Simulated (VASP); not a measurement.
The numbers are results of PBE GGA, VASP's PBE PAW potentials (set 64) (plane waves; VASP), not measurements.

A VASP calculation is set up with these files.

### POSCAR
```
ZrSe2
1
    1.9020956503    -3.2945265410     0.0000000000
    1.9020956503     3.2945265410     0.0000000000
   -0.0000000000     0.0000000000     6.6444659285
Zr Se
1 2
Direct
  0.0000000000   0.0000000000   0.0000000000
  0.3333330000   0.6666670000   0.2378260146
  0.6666670000   0.3333330000   0.7621739854
```

File KPOINTS:
```
Automatic mesh
0
Gamma
12 12 6
0 0 0
```

INCAR:
```
SYSTEM=ZrSe2
PREC=Accurate; ENCUT=400; LREAL=.False.
LASPH=.True.
EDIFF=1E-8; NELM=100; ALGO=Normal
LMAXMIX=4
ISMEAR=0; SIGMA=0.01
GGA=PE
IBRION=8; NSW=1
LWAVE=.False.; LCHARG=.False.
LEPSILON=.True.
```

POTCAR, in this order: Zr_sv Se (PBE.64 set). Program: vasp_std.

Output of the run:

### OUTCAR
```
 ion  position               nearest neighbor table
   1  0.000  0.000  0.000-   2 2.71   3 2.71   3 2.71   2 2.71   3 2.71   2 2.71
   2  0.333  0.667  0.238-   1 2.71   1 2.71   1 2.71
   3  0.667  0.333  0.762-   1 2.71   1 2.71   1 2.71
  LATTYP: Found a hexagonal cell.
 ALAT       =     3.8041915031
 C/A-ratio  =     1.7466170993
 Subroutine PRICEL returns:
 Original cell was already a primitive cell.
 Subroutine GETGRP returns: Found 12 space group operations
The static configuration has the point symmetry D_3d.
The dynamic configuration has the point symmetry D_3d.
 Subroutine INISYM returns: Found 12 space group operations
 Subroutine IBZKPT returns following result:
 Found    100 irreducible k-points:

 Following reciprocal coordinates:
            Coordinates               Weight
  0.000000  0.000000  0.000000      1.000000
  0.083333 -0.000000  0.000000      6.000000
  0.166667  0.000000  0.000000      6.000000
  0.250000 -0.000000  0.000000      6.000000
  0.333333 -0.000000  0.000000      6.000000
  0.416667  0.000000  0.000000      6.000000
  0.500000 -0.000000  0.000000      3.000000
...
```

**OUTCAR**
```


 HEAD OF MICROSCOPIC STATIC DIELECTRIC TENSOR (INDEPENDENT PARTICLE, excluding Hartree and local field effects)
 ------------------------------------------------------
          15.890309    -0.000000     0.000000
          -0.000000    15.890311     0.000000
           0.000000    -0.000000     8.739274
 ------------------------------------------------------

 MACROSCOPIC STATIC DIELECTRIC TENSOR (including local field effects in DFT)
 ------------------------------------------------------
          15.228158    -0.000000     0.000000
           0.000000    15.228160    -0.000000
           0.000000    -0.000000     5.379445
 ------------------------------------------------------

 PIEZOELECTRIC TENSOR (including local field effects)  for field in x, y, z        (e  Angst)
          XX          YY          ZZ          XY          YZ          ZX
  --------------------------------------------------------------------------------
  x     0.00000     0.00000     0.00000     0.00000     0.00000     0.00000
  y     0.00000     0.00000     0.00000     0.00000     0.00000     0.00000
  z     0.00000     0.00000     0.00000     0.00000     0.00000     0.00000

 PIEZOELECTRIC TENSOR (including local field effects)  for field in x, y, z        (C/m^2)
          XX          YY          ZZ          XY          YZ          ZX
  --------------------------------------------------------------------------------
  x     0.00000     0.00000     0.00000     0.00000     0.00000     0.00000
  y     0.00000     0.00000     0.00000     0.00000     0.00000     0.00000
  z     0.00000     0.00000     0.00000     0.00000     0.00000     0.00000

 BORN EFFECTIVE CHARGES (including local field effects) (in |e|, cummulative output)
 ---------------------------------------------------------------------------------
 ion    1
    1     7.69539     0.00000     0.00000
    2     0.00000     7.69539    -0.00000
    3    -0.00000     0.00000     1.56328
 ion    2
    1    -3.84769     0.00000     0.00000
    2     0.00000    -3.84769     0.00000
    3     0.00000     0.00000    -0.78164
 ion    3
    1    -3.84769     0.00000     0.00000
    2     0.00000    -3.84769     0.00000
    3     0.00000     0.00000    -0.78164

   1 f  =    7.181907 THz    45.125255 2PiTHz  239.562646 cm-1    29.701969 meV

   2 f  =    5.496595 THz    34.536124 2PiTHz  183.346666 cm-1    22.732079 meV

   3 f  =    4.199021 THz    26.383226 2PiTHz  140.064259 cm-1    17.365747 meV

   4 f  =    4.199021 THz    26.383224 2PiTHz  140.064249 cm-1    17.365746 meV

   5 f  =    3.021077 THz    18.981987 2PiTHz  100.772284 cm-1    12.494165 meV

   6 f  =    3.021077 THz    18.981986 2PiTHz  100.772277 cm-1    12.494164 meV

   7 f/i=    0.001521 THz     0.009554 2PiTHz    0.050720 cm-1     0.006288 meV

   8 f/i=    0.049986 THz     0.314072 2PiTHz    1.667356 cm-1     0.206726 meV

   9 f/i=    0.049986 THz     0.314072 2PiTHz    1.667356 cm-1     0.206726 meV

 MACROSCOPIC STATIC DIELECTRIC TENSOR IONIC CONTRIBUTION
 ------------------------------------------------------
          59.443938    -0.000000     0.000000
          -0.000000    59.443946     0.000000
           0.000000     0.000000     0.435171
 ------------------------------------------------------

 ELASTIC MODULI CONTR FROM IONIC RELAXATION (kBar)
 Direction    XX          YY          ZZ          XY          YZ          ZX
 --------------------------------------------------------------------------------
 XX        -337.0104   -220.7746   -499.1708      0.0000   -181.7823      0.0000
 YY        -220.7746   -337.0105   -499.1709      0.0000    181.7823      0.0000
 ZZ        -499.1708   -499.1709   -893.4320      0.0000      0.0000      0.0000
 XY           0.0000      0.0000      0.0000    -58.1179     -0.0000   -166.5867
 YZ        -181.7823    181.7823      0.0000     -0.0000   -568.5816     -0.0000
 ZX           0.0000      0.0000      0.0000   -166.5867     -0.0000   -477.4969
 --------------------------------------------------------------------------------

 PIEZOELECTRIC TENSOR IONIC CONTR  for field in x, y, z        (C/m^2)
          XX          YY          ZZ          XY          YZ          ZX
  --------------------------------------------------------------------------------
  x     0.00000     0.00000     0.00000    -0.00000    -0.00000    -0.00000
  y     0.00000     0.00000     0.00000    -0.00000     0.00000    -0.00000
  z     0.00000     0.00000     0.00000    -0.00000    -0.00000    -0.00000
```
(Selected blocks of OUTCAR.)

The dielectric response may not be converged in the k-mesh; for small gaps it tends to come out too large. Tensors are in the Cartesian frame of the cell as typed. Without a dispersion term in the relaxation, distances and binding between the weakly bound layers, chains or molecules are unreliable, and so is what depends on them.

The compound is ZrSe2 in the 1T layered structure. It was relaxed first, which changed the volume by +10 %.
